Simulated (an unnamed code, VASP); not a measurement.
# Ti3S2N2 in two plane-wave programs, part 2 of 2

Aim: how closely do two programs agree when they are given the same cell, functional and k mesh? The structure shown is the start of the unnamed-code relaxation below; VASP solves that cell, so the two are compared at the walk's first step.

VASP 6.6.1 and the unnamed code.

So far: Starting point; the unnamed code: relaxation, PBEsol.

## Step 3: VASP: single point, PBEsol, start cell

Level of this step: PBEsol, zero-moment start; plane waves and PAW (S, Ti_sv, N) (VASP).

The same cell, functional, mesh and smearing now go to VASP, with its own data sets.

Lines of VASP's logs that name or quote its potential files are left out.

Input file INCAR:

```
SYSTEM = Ti3S2N2
PREC = Accurate
ENCUT = 520
EDIFF = 1E-06
NELM = 200
ISMEAR = -1
SIGMA = 0.05
LREAL = .FALSE.
ALGO = Normal
GGA = PS
NBANDS = 39
ISPIN = 2
MAGMOM = -0 -0 0 0 0 -0 -0
LASPH = .TRUE.
LMAXMIX = 4
LORBIT = 11
LWAVE = .FALSE.
LCHARG = .FALSE.
ISIF = 2
GGA_COMPAT = .FALSE.
KPAR = 2
```

Input file POSCAR:

```
Ti3S2N2
1.0
    3.0500000000      0.0000000000      0.0000000000
   -1.5250000000      2.6413770000      0.0000000000
    0.0000000000      0.0000000000     22.8000000000
S Ti N
2 3 2
Direct
    0.6666666667      0.3333333333      0.6710526316
    0.6666666667      0.3333333333      0.3289473684
    0.3333333333      0.6666666667      0.6052631579
    0.6666666667      0.3333333333      0.5000000000
    0.0000000000      0.0000000000      0.3947368421
    0.0000000000      0.0000000000      0.5526315789
    0.3333333333      0.6666666667      0.4473684211
```

Input file KPOINTS:

```
Automatic mesh
0
Gamma
12 12 1
0 0 0
```

Potentials, in the order of the species: S, Ti_sv and N (PBE family, release 64).

Run with:

```sh
$ mpirun -np 2 vasp_std
```

Numbers of over 12 decimals in the logs are rounded to 6 here.

Output:

```text
[banner, memory and clock lines left out]
running    2 mpi-ranks, on    1 nodes
 distrk:  each k-point on    1 cores,    2 groups
 distr:  one band on    1 cores,    1 groups

 POSCAR found type information on POSCAR S TiN
 POSCAR found :  3 types and       7 ions
|                                                                             |
|               ----> ADVICE to this user running VASP <----                  |
|                                                                             |
|     You enforced a specific xc type in the INCAR file but a different       |
|     [... a line on the potential file left out ...]
|     I HOPE YOU KNOW WHAT YOU ARE DOING!                                     |
|                                                                             |

 LDA part: xc-table for (Slater+PW92), standard interpolation
 POSCAR, INCAR and KPOINTS ok, starting setup
 FFT: planning ... GRIDC
 FFT: planning ... GRID_SOFT
 FFT: planning ... GRID
 WAVECAR not read
 entering main loop
       N       E                     dE             d eps       ncg     rms          rms(c)
DAV:   1     0.751100026519E+03    0.75110E+03   -0.29669E+04  3204   0.150E+03
DAV:   2     0.415681170878E+02   -0.70953E+03   -0.68524E+03  3312   0.463E+02
DAV:   3    -0.629571770411E+02   -0.10453E+03   -0.10267E+03  4602   0.164E+02
DAV:   4    -0.736435079199E+02   -0.10686E+02   -0.10662E+02  4712   0.452E+01
DAV:   5    -0.747027283928E+02   -0.10592E+01   -0.10590E+01  4445   0.120E+01    0.322E+01
DAV:   6    -0.634726169081E+02    0.11230E+02   -0.82743E+01  4402   0.652E+01    0.133E+01
DAV:   7    -0.627167160340E+02    0.75590E+00   -0.20762E+01  4242   0.302E+01    0.923E+00
DAV:   8    -0.623833796672E+02    0.33334E+00   -0.46769E+00  4192   0.206E+01    0.460E+00
DAV:   9    -0.624839547254E+02   -0.10058E+00   -0.32361E+00  4409   0.130E+01    0.423E+00
DAV:  10    -0.622054031773E+02    0.27855E+00   -0.70944E-01  4171   0.737E+00    0.142E+00
DAV:  11    -0.622069981263E+02   -0.15949E-02   -0.16782E-01  4456   0.357E+00    0.912E-01
DAV:  12    -0.622042146986E+02    0.27834E-02   -0.17215E-02  3883   0.110E+00    0.330E-01
DAV:  13    -0.622030256091E+02    0.11891E-02   -0.42492E-03  4872   0.485E-01    0.160E-01
DAV:  14    -0.622031608697E+02   -0.13526E-03   -0.13943E-03  4243   0.245E-01    0.551E-02
DAV:  15    -0.622032602888E+02   -0.99419E-04   -0.16585E-04  4250   0.655E-02    0.402E-02
DAV:  16    -0.622034040538E+02   -0.14377E-03   -0.55772E-05  4190   0.662E-02    0.165E-02
DAV:  17    -0.622036827909E+02   -0.27874E-03   -0.18788E-04  3524   0.443E-02    0.203E-02
DAV:  18    -0.622036826408E+02    0.15015E-06   -0.94287E-06  3525   0.158E-02
   1 F= -.62203683E+02 E0= -.62194697E+02  d E =-.179708E-01  mag=     0.0000
```

From OUTCAR (step 3):

```text
ion  position               nearest neighbor table
   1  0.667  0.333  0.671-   3 2.31   3 2.31   3 2.31
   2  0.667  0.333  0.329-   5 2.31   5 2.31   5 2.31
   3  0.333  0.667  0.605-   6 2.13   6 2.13   6 2.13   1 2.31   1 2.31   1 2.31
   4  0.667  0.333  0.500-   7 2.13   6 2.13   6 2.13   7 2.13   6 2.13   7 2.13
   5  0.000  0.000  0.395-   7 2.13   7 2.13   7 2.13   2 2.31   2 2.31   2 2.31
   6  0.000  0.000  0.553-   4 2.13   3 2.13   4 2.13   4 2.13   3 2.13   3 2.13
   7  0.333  0.667  0.447-   4 2.13   5 2.13   4 2.13   4 2.13   5 2.13   5 2.13

  LATTYP: Found a hexagonal cell.
 ALAT       =     3.0500000000
 C/A-ratio  =     7.4754098361

 Subroutine GETGRP returns: Found 12 space group operations
 (whereof  6 operations were pure point group operations)

The static configuration has the point symmetry C_3v.
 The point group associated with its full space group is D_3d.

 Found     19 irreducible k-points:

   k-points           NKPTS =     19   k-points in BZ     NKDIM =     19   number of bands    NBANDS=     39

   dimension x,y,z NGX =    24 NGY =   24 NGZ =  180
   dimension x,y,z NGXF=    48 NGYF=   48 NGZF=  360

   ENCUT  =  520.0 eV  38.22 Ry    6.18 a.u.   5.67  5.67 42.39*2*pi/ulx,y,z

   NELECT =      58.0000    total number of electrons

 k-points in reciprocal lattice and weights: Automatic mesh
   0.00000000  0.00000000  0.00000000       0.007
   0.08333333 -0.00000000  0.00000000       0.042
   0.16666667 -0.00000000  0.00000000       0.042
   0.25000000 -0.00000000  0.00000000       0.042
   0.33333333 -0.00000000  0.00000000       0.042
   0.41666667 -0.00000000  0.00000000       0.042
   0.50000000 -0.00000000  0.00000000       0.021
   0.08333333  0.08333333  0.00000000       0.042
   0.16666667  0.08333333  0.00000000       0.083
[...]
0.33333333  0.25000000  0.00000000       0.083
   0.33333333  0.33333333  0.00000000       0.014

 average (electrostatic) potential at core
       1 -89.9980       2 -89.9980       3 -79.6844       4 -80.1195       5 -79.6844
       6 -68.1353       7 -68.1353

 E-fermi :   1.3293

 spin component 1
 k-point     1 :       0.0000    0.0000    0.0000
  band No.  band energies     occupation
    ...
     26       0.2478      1.00000
     27       1.2062      0.92131
     28       1.2062      0.92131
     29       1.2166      0.90489
     30       1.2166      0.90489
     31       1.3589      0.35586
     32       2.0795      0.00000
     33       2.0795      0.00000
     34       2.1599      0.00000
     35       2.8816      0.00000
    ...

 k-point     2 :       0.0833   -0.0000    0.0000
  band No.  band energies     occupation
    ...
     25       0.2030      1.00000
     26       0.2204      1.00000
     27       0.3518      1.00000
     28       0.6123      1.00000
     29       1.1906      0.94119
     30       1.6936      0.00068
     31       1.7437      0.00025
     32       2.0341      0.00000
     33       2.2534      0.00000
     34       2.4374      0.00000
    ...

 k-point     3 :       0.1667   -0.0000    0.0000
  band No.  band energies     occupation
    ...
     25      -0.6559      1.00000
     26      -0.1863      1.00000
     27       0.0474      1.00000
     28       0.2571      1.00000
     29       0.7347      0.99999
     30       1.8080      0.00007
     31       1.8116      0.00006
     32       2.2054      0.00000
     33       2.8110      0.00000
     34       2.9049      0.00000
    ...

 k-point     4 :       0.2500   -0.0000    0.0000
  band No.  band energies     occupation
    ...
     25      -1.2895      1.00000
     26      -0.7909      1.00000
     27      -0.1552      1.00000
     28       0.0444      1.00000
     29       0.2812      1.00000
     30       1.5738      0.00746
     31       2.1353      0.00000
     32       2.4740      0.00000
     33       2.9348      0.00000
     34       3.0141      0.00000
    ...

 k-point     5 :       0.3333   -0.0000    0.0000
  band No.  band energies     occupation
    ...
     26      -1.0576      1.00000
     27      -0.2820      1.00000
     28      -0.1005      1.00000
     29      -0.0927      1.00000
     30       1.3128      0.58159
     31       2.5985      0.00000
     32       2.7376      0.00000
     33       3.0245      0.00000
     34       3.1979      0.00000
     35       3.6201      0.00000
    ...

 k-point     6 :       0.4167   -0.0000    0.0000
  band No.  band energies     occupation
    ...
     26      -1.1604      1.00000
     27      -0.3501      1.00000
     28      -0.3077      1.00000
     29      -0.1522      1.00000
     30       1.1471      0.97450
     31       2.7005      0.00000
     32       2.9980      0.00000
     33       3.3750      0.00000
     34       3.4667      0.00000
     35       3.7729      0.00000
    ...

  Total        3.6959547      3.6959534      2.1753368      0.0000000      0.0000000      0.0000000
  in kB       32.2383011     32.2382894     18.9745729      0.0000000      0.0000000      0.0000000
  external PRESSURE =      27.8170544 kB  Pullay stress =       0.0000000 kB

  energy-cutoff  :      520.00
  volume of cell :      183.68
      direct lattice vectors                 reciprocal lattice vectors
     3.050000000  0.000000000  0.000000000     0.327868852  0.189295205  0.000000000
    -1.525000000  2.641377000  0.000000000     0.000000000  0.378590409  0.000000000
     0.000000000  0.000000000 22.800000000     0.000000000  0.000000000  0.043859649

 POSITION                                       TOTAL-FORCE (eV/Angst)
 -----------------------------------------------------------------------------------
      1.52500      0.88046     15.30000         0.000000      0.000000      1.116254
      1.52500      0.88046      7.50000        -0.000000      0.000000     -1.116254
     -0.00000      1.76092     13.80000         0.000000      0.000000     -1.480089
      1.52500      0.88046     11.40000        -0.000000      0.000000     -0.000000
      0.00000      0.00000      9.00000        -0.000000     -0.000000      1.480089
      0.00000      0.00000     12.60000        -0.000000      0.000000      0.253719
     -0.00000      1.76092     10.20000        -0.000000      0.000000     -0.253719
 -----------------------------------------------------------------------------------
    total drift:                                0.000000     -0.000000     -0.000000

  FREE ENERGIE OF THE ION-ELECTRON SYSTEM (eV)
  ---------------------------------------------------
  free  energy   TOTEN  =       -62.2036826408 eV

  energy  without entropy=      -62.1857118299  energy(sigma->0) =      -62.19469724

 total charge
# of ion       s       p       d       tot
------------------------------------------
    1        1.361   2.391   0.000   3.752
    2        1.361   2.391   0.000   3.752
    3        2.205   6.249   2.009  10.463
    4        2.183   6.228   1.968  10.379
    5        2.205   6.249   2.009  10.463
    6        1.242   2.472   0.000   3.714
    7        1.242   2.472   0.000   3.714
--------------------------------------------------
tot         11.800  28.452   5.986  46.238

 magnetization (x)
# of ion       s       p       d       tot
------------------------------------------
    1       -0.000   0.000   0.000  -0.000
    2       -0.000   0.000   0.000  -0.000
    3        0.000   0.000   0.000   0.000
    4       -0.000   0.000   0.000   0.000
    5        0.000   0.000   0.000   0.000
    6       -0.000  -0.000   0.000  -0.000
    7       -0.000  -0.000   0.000  -0.000
--------------------------------------------------
tot         -0.000  -0.000   0.000   0.000

[... 3 further parts left out ...]
```

This run allows spin, but its moments start at zero, where symmetry between the spins tends to hold them, although Ti can carry a moment.

## Step 4: Differences

Known differences besides the potentials themselves: the cutoff is 420 eV in the unnamed code and 520 eV in VASP; the unnamed code makes its cores anew for this functional, VASP keeps those of its PBE data sets. Total energies have different zeros and are not compared.

Forces (eV/Å; atoms numbered as in POSCAR):

```tsv
atom	unnamed code x, y, z	VASP x, y, z
S1	0.000, 0.000, 1.104	0.000, 0.000, 1.116
S2	0.000, 0.000, -1.104	0.000, 0.000, -1.116
Ti3	0.000, 0.000, -1.490	0.000, 0.000, -1.480
Ti4	0.000, 0.000, 0.000	0.000, 0.000, 0.000
Ti5	0.000, 0.000, 1.490	0.000, 0.000, 1.480
N6	0.000, 0.000, 0.247	0.000, 0.000, 0.254
N7	0.000, 0.000, -0.247	0.000, 0.000, -0.254
```

The forces differ by 5.1 meV/Å r.m.s., which is 0.9 % of the r.m.s. force of 0.577 eV/Å (both taken over all components). Moments aren't recorded for both runs of this pair, so they may hold unlike magnetic states. Where the cell holds vacuum, a pressure given here is an average over it and none of the material.

## Step 5: Summary of results

```yaml
r_m_s_force_difference_single_point_pbesol_start_cell: 0.89 % of the r.m.s. force
```

**Reading.** The r.m.s. force difference is 0.89 % of the r.m.s. force (single point, PBEsol, start cell), within the 3 % picked in this series as the mark of a large difference. Such differences can come from data sets, numerical settings and the points named under the comparisons, not from the functional's error against experiment.

[Lines on the potential files, build, host, timing and source positions are cut from VASP's logs without a mark.]

[Logs are printed without paths, hosts, clocks, repeated set-up lines and the standing remarks that a program may print on its own settings, such as how far it seeks lower states.]

[Hosts, paths, dates, database ids (printed as entryN), source tags and the programs' standing remarks are cut or masked in the printed files.]

[VASP runs that did not converge can be left out without a line of their own.]
